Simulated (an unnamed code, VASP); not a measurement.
# CaTlH3 in two plane-wave programs

One calculation is typed for both programs; each brings its own data sets. How far apart do they land? The cell is taken from a series of runs on this material, whose earlier steps may have relaxed, scaled, displaced or heated it; both programs get it as it stands.

Main program and level: unnamed code; plane waves, with VASP 6.6.1 beside it; PBE.

### Step 1. The structure

The structure is cubic, space group Pm-3m (No. 221). Conventional cell: a = 3.952 Å, b = 3.952 Å, c = 3.952 Å, α = 90.00°, β = 90.00°, γ = 90.00°. Tl has 12 H at 2.79 Å nearest. Nearest to Ca lie 6 H at 1.98 Å. Nearest to H lie 2 Ca at 1.98 Å. Farther neighbours are not listed.

As a file:

```cif
data_structure
_symmetry_space_group_name_H-M 'Pm-3m'
_symmetry_Int_Tables_number 221
_cell_length_a 3.9520
_cell_length_b 3.9520
_cell_length_c 3.9520
_cell_angle_alpha 90.000
_cell_angle_beta 90.000
_cell_angle_gamma 90.000
_cell_volume 61.72
loop_
_atom_site_label
_atom_site_type_symbol
_atom_site_symmetry_multiplicity
_atom_site_Wyckoff_symbol
_atom_site_fract_x
_atom_site_fract_y
_atom_site_fract_z
_atom_site_occupancy
Tl1 Tl 1 a 0.00000 0.00000 0.00000 1
Ca1 Ca 1 b 0.50000 0.50000 0.50000 1
H1 H 3 c 0.50000 0.50000 0.00000 1
```

### Step 2. VASP: relaxation of cell and atoms, PBE

The relaxed volume is the usual yardstick between codes: in a stiff, nearly cubic crystal its relative difference is about their pressure difference at one cell divided by the bulk modulus.

Lines of VASP's logs that name or quote its potential files are left out.

File INCAR:

```
SYSTEM = CaTlH3
  PREC = Accurate
  ENCUT = 600
  EDIFF = 1E-7
  ISMEAR = -1
  SIGMA = 0.05
  LREAL = .FALSE.
  LASPH = .TRUE.
  NELM = 60
  ALGO = Normal
  ISIF = 3
  LWAVE = .FALSE.
  LCHARG = .FALSE.
  GGA = PE
  IBRION = 2
  NSW = 90
  EDIFFG = -0.015
```

File POSCAR:

```
CaTlH3
1.0
    3.9520000000      0.0000000000      0.0000000000
    0.0000000000      3.9520000000      0.0000000000
    0.0000000000      0.0000000000      3.9520000000
Tl Ca H
1 1 3
Direct
    0.0000000000      0.0000000000      0.0000000000
    0.5000000000      0.5000000000      0.5000000000
    0.5000000000      0.5000000000      0.0000000000
    0.5000000000      0.0000000000      0.5000000000
    0.0000000000      0.5000000000      0.5000000000
```

File KPOINTS:

```
regular mesh
0
G
  7 7 7
  0 0 0
```

PAW data sets: Tl_d, Ca_sv and H (PBE family, release 64).

Command:

```bash
$ mpirun -np 1 vasp_std > vasp.out
```

Numbers of over 12 decimals in the logs are rounded to 6 here.

The program printed:

```text
[banner, memory and clock lines left out]
POSCAR found type information on POSCAR TlCaH
 POSCAR found :  3 types and       5 ions
 LDA part: xc-table for (Slater+PW92), standard interpolation
 POSCAR, INCAR and KPOINTS ok, starting setup
 FFT: planning ... GRIDC
 FFT: planning ... GRID_SOFT
 FFT: planning ... GRID
 WAVECAR not read
 entering main loop
N       E                     dE             d eps       ncg     rms          rms(c)
DAV:   1     0.180253343269E+03    0.18025E+03   -0.14748E+04   680   0.161E+03
DAV:   2    -0.777893291195E+01   -0.18803E+03   -0.18537E+03   702   0.374E+02
DAV:   3    -0.158975769441E+02   -0.81186E+01   -0.80759E+01  1247   0.651E+01
DAV:   4    -0.160667359633E+02   -0.16916E+00   -0.16889E+00   786   0.821E+00
DAV:   5    -0.160757833114E+02   -0.90473E-02   -0.90443E-02  1121   0.121E+00    0.721E+00
DAV:   6    -0.142405100573E+02    0.18353E+01   -0.29259E+00   818   0.104E+01    0.393E+00
DAV:   7    -0.138649496887E+02    0.37556E+00   -0.22578E+00   831   0.692E+00    0.161E+00
DAV:   8    -0.138684061907E+02   -0.34565E-02   -0.14123E-01   724   0.260E+00    0.396E-01
DAV:   9    -0.138678225778E+02    0.58361E-03   -0.24951E-02   828   0.848E-01    0.160E-01
DAV:  10    -0.138674558454E+02    0.36673E-03   -0.29311E-03   951   0.286E-01    0.365E-02
DAV:  11    -0.138674887634E+02   -0.32918E-04   -0.48839E-04   832   0.119E-01    0.269E-02
DAV:  12    -0.138674751885E+02    0.13575E-04   -0.12449E-04   810   0.545E-02    0.428E-03
DAV:  13    -0.138674752827E+02   -0.94227E-07   -0.33885E-06   745   0.120E-02    0.143E-03
DAV:  14    -0.138674751964E+02    0.86285E-07   -0.57077E-07   622   0.347E-03
   1 F= -.13867475E+02 E0= -.13865052E+02  d E =-.138675E+02
[...]
2 F= -.14534042E+02 E0= -.14533424E+02  d E =-.666567E+00
[...]
3 F= -.14736305E+02 E0= -.14736299E+02  d E =-.868830E+00
       N       E                     dE             d eps       ncg     rms          rms(c)
DAV:   1    -0.148635570323E+02   -0.12725E+00   -0.30159E+00   680   0.168E+01    0.208E+00
DAV:   2    -0.147651047763E+02    0.98452E-01   -0.27130E-01   866   0.446E+00    0.889E-01
DAV:   3    -0.147414745953E+02    0.23630E-01   -0.86884E-02  1014   0.251E+00    0.474E-01
DAV:   4    -0.147418256170E+02   -0.35102E-03   -0.61326E-03   987   0.449E-01    0.201E-01
DAV:   5    -0.147421487517E+02   -0.32313E-03   -0.25014E-03  1222   0.234E-01    0.695E-02
DAV:   6    -0.147421390245E+02    0.97272E-05   -0.10825E-04   851   0.939E-02    0.114E-02
DAV:   7    -0.147421368552E+02    0.21693E-05   -0.52674E-06   902   0.209E-02    0.278E-03
DAV:   8    -0.147421373231E+02   -0.46788E-06   -0.98793E-07   881   0.785E-03    0.114E-03
DAV:   9    -0.147421370406E+02    0.28245E-06   -0.16632E-07   693   0.325E-03    0.800E-04
DAV:  10    -0.147421371503E+02   -0.10965E-06   -0.29388E-08   375   0.147E-03    0.854E-05
DAV:  11    -0.147421371514E+02   -0.11410E-08   -0.53313E-09   357   0.502E-04
   4 F= -.14742137E+02 E0= -.14742134E+02  d E =-.874662E+00
[... lines that VASP prints between these steps are left out, but for these:]
 ZBRENT: extrapolating
 reached required accuracy - stopping structural energy minimisation
```

Hardware: 1 MPI rank of an x86-64 processor (model not recorded), shared host.

Parts of OUTCAR (step 2):

```text
 ion  position               nearest neighbor table
   1  0.000  0.000  0.000-   2 3.42   2 3.42   2 3.42   2 3.42   2 3.42   2 3.42   2 3.42   2 3.42

   2  0.500  0.500  0.500-   3 1.98   4 1.98   5 1.98   3 1.98   4 1.98   5 1.98   1 3.42   1 3.42
                             1 3.42   1 3.42   1 3.42   1 3.42   1 3.42   1 3.42
   3  0.500  0.500  0.000-   2 1.98   2 1.98
   4  0.500  0.000  0.500-   2 1.98   2 1.98
   5  0.000  0.500  0.500-   2 1.98   2 1.98

----------------------------------------------------------------------------------------

  volume of cell :      61.7235

  direct lattice vectors                    reciprocal lattice vectors
     3.952000000  0.000000000  0.000000000     0.253036437  0.000000000  0.000000000
     0.000000000  3.952000000  0.000000000     0.000000000  0.253036437  0.000000000
     0.000000000  0.000000000  3.952000000     0.000000000  0.000000000  0.253036437

 Following reciprocal coordinates:
            Coordinates               Weight
  0.000000  0.000000  0.000000      1.000000
  0.142857  0.000000  0.000000      6.000000
  0.285714  0.000000  0.000000      6.000000
  0.428571  0.000000  0.000000      6.000000
  0.142857  0.142857  0.000000     12.000000
  0.285714  0.142857  0.000000     24.000000
  0.428571  0.142857  0.000000     24.000000
  0.285714  0.285714  0.000000     12.000000
  0.428571  0.285714  0.000000     24.000000
  0.428571  0.428571  0.000000     12.000000
  0.142857  0.142857  0.142857      8.000000
  0.285714  0.142857  0.142857     24.000000
  0.428571  0.142857  0.142857     24.000000
  0.285714  0.285714  0.142857     24.000000
  0.428571  0.285714  0.142857     48.000000
  0.428571  0.428571  0.142857     24.000000
  0.285714  0.285714  0.285714      8.000000
  0.428571  0.285714  0.285714     24.000000
[...]
10      -3.7007      2.00000
     11      -1.4248      2.00000
     12      -0.0347      2.00000
     13       0.3583      2.00000
     14       4.9108      0.00000
     15       5.2203      0.00000
     16       5.3912      0.00000
     17       6.5620      0.00000

 k-point    10 :       0.4286    0.4286    0.0000
  band No.  band energies     occupation
      1     -37.7669      2.00000
      2     -18.8426      2.00000
      3     -18.8425      2.00000
      4     -18.7956      2.00000
      5      -9.2194      2.00000
      6      -9.1923      2.00000
      7      -9.1832      2.00000
      8      -9.1829      2.00000
      9      -9.1322      2.00000
     10      -3.3633      2.00000
     11      -0.9278      2.00000
     12      -0.5004      2.00000
     13      -0.0743      2.00000
     14       5.1975      0.00000
     15       5.2563      0.00000
     16       5.8200      0.00000
     17       6.3520      0.00000

 k-point    11 :       0.1429    0.1429    0.1429
  band No.  band energies     occupation
      1     -37.7690      2.00000
      2     -18.8085      2.00000
      3     -18.8079      2.00000
      4     -18.8079      2.00000
      5      -9.2082      2.00000
      6      -9.2082      2.00000
      7      -9.1723      2.00000
      8      -9.1723      2.00000
      9      -9.1722      2.00000
     10      -4.7731      2.00000
     11      -0.0229      2.00000
     12      -0.0229      2.00000
     13       0.2080      2.00000
     14       4.5971      0.00000
     15       4.5971      0.00000
     16       5.6516      0.00000
     17       7.1832      0.00000

 k-point    12 :       0.2857    0.1429    0.1429
  band No.  band energies     occupation
      1     -37.7684      2.00000
      2     -18.8284      2.00000
      3     -18.8072      2.00000
      4     -18.8070      2.00000
      5      -9.2051      2.00000
      6      -9.1834      2.00000
      7      -9.1813      2.00000
      8      -9.1809      2.00000
      9      -9.1715      2.00000
     10      -4.3776      2.00000
     11      -0.8486      2.00000
     12       0.0837      2.00000
     13       0.4737      2.00000
     14       4.2264      0.00000
     15       4.8134      0.00000
     16       5.8819      0.00000
     17       7.0738      0.00000

------------------------ aborting loop because EDIFF is reached ----------------------------------------

  FORCE on cell =-STRESS in cart. coord.  units (eV):
  Direction    XX          YY          ZZ          XY          YZ          ZX
  --------------------------------------------------------------------------------------
  augment   126.03947   126.03947   126.03947    -0.00000     0.00000    -0.00000
  -------------------------------------------------------------------------------------
  Total        0.0585987      0.0585987      0.0585987      0.0000000      0.0000000      0.0000000
  in kB        1.1050547      1.1050547      1.1050547      0.0000000      0.0000000      0.0000000
  external PRESSURE =       1.1050547 kB  Pullay stress =       0.0000000 kB

 VOLUME and BASIS-vectors are now :
 -----------------------------------------------------------------------------
  energy-cutoff  :      600.00
  volume of cell :       84.96
      direct lattice vectors                 reciprocal lattice vectors
     4.396140914  0.000000000  0.000000000     0.227472235  0.000000000 -0.000000000
    -0.000000000  4.396140914 -0.000000000    -0.000000000  0.227472235 -0.000000000
     0.000000000  0.000000000  4.396140914    -0.000000000  0.000000000  0.227472235

 POSITION                                       TOTAL-FORCE (eV/Angst)
 -----------------------------------------------------------------------------------
      0.00000      0.00000      0.00000        -0.000000     -0.000000      0.000000
      2.19807      2.19807      2.19807         0.000000      0.000000     -0.000000
      2.19807      2.19807     -0.00000        -0.000000     -0.000000     -0.000000
      2.19807      0.00000      2.19807        -0.000000     -0.000000     -0.000000
      0.00000      2.19807      2.19807         0.000000     -0.000000     -0.000000
 -----------------------------------------------------------------------------------
    total drift:                                0.000000      0.000000     -0.000000

  FREE ENERGIE OF THE ION-ELECTRON SYSTEM (eV)
  ---------------------------------------------------
  free  energy   TOTEN  =       -14.7421371514 eV

  energy  without entropy=      -14.7421316437  energy(sigma->0) =      -14.74213440

 reached required accuracy - stopping structural energy minimisation

[... 8 further parts left out ...]
```

CONTCAR:

```
CaTlH3
   1.00000000000000
     4.3961409137188268    0.0000000000000000    0.0000000000000000
    -0.0000000000000000    4.3961409137188268   -0.0000000000000000
     0.0000000000000000    0.0000000000000000    4.3961409137188268
  Tl              Ca              H
     1     1     3
Direct
     0.0000000000000000    0.0000000000000000    0.0000000000000000
     0.5000000000000000    0.5000000000000000    0.5000000000000000
     0.5000000000000000    0.5000000000000000    0.0000000000000000
     0.5000000000000000    0.0000000000000000    0.5000000000000000
     0.0000000000000000    0.5000000000000000    0.5000000000000000
```

[end of part 1 of 2]

[Lines on the potential files, build, host, timing and source positions are cut from VASP's logs without a mark.]

[Logs are printed without paths, hosts, clocks, repeated set-up lines and the standing remarks that a program may print on its own settings, such as how far it seeks lower states.]

[Hosts, paths, dates, database ids (printed as entryN), source tags and the programs' standing remarks are cut or masked in the printed files.]

[VASP runs that did not converge can be left out without a line of their own.]
